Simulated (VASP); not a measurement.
A convergence study with VASP on NiSb (NiAs type): one setting is varied, all else stays as given below, so the limit is that of these other settings. The cell's lengths are 1 % over those of the tabulated start and one atom is moved, so it is off equilibrium.

```xyz
4
Lattice="1.9847 -3.4375 0.0000 1.9847 3.4375 0.0000 0.0000 0.0000 5.1813" Properties=species:S:1:pos:R:3 pbc="T T T"
Ni     0.0000     0.0000     2.5907
Ni     0.0000     0.0000     0.0000
Sb     1.9847     1.1458     1.2953
Sb     2.0452    -1.1458     3.8860
```

Method: PBE GGA, VASP's PBE PAW potentials (set 64) (plane waves; VASP 6.6.1). The tightest run used: 1000 eV cut-off, 10×10×7 Γ-centred mesh, first-order Methfessel-Paxton smearing of 0.10 eV, potentials Ni Sb.

```csv
setting,E (eV/atom),pressure (GPa),largest force (eV/Å),plane waves
ENCUT = 150,-2.2993,-219.47,0.378,304
ENCUT = 200,-4.8627,-35.20,0.371,468
ENCUT = 250,-5.0648,-3.74,0.390,655
ENCUT = 300,-5.0774,-0.10,0.394,855
ENCUT = 350,-5.0757,-0.28,0.394,1067
```

### Question
These are the cheaper rows. Estimate the results at ENCUT = 1000, and how far the last row shown lies from them.

### Answer

| quantity | tightest run | last row shown is off by |
|---|---|---|
| E (eV/atom) | -5.0733 | -0.0024 |
| pressure (GPa) | -0.11 | -0.17 |
| largest force (eV/Å) | 0.393 | 0.001 |

The compound is NiSb in the NiAs type structure. The cell was not relaxed at this level, atoms are displaced from their ideal sites. The run is not spin-polarised, so no magnetic state was tried.
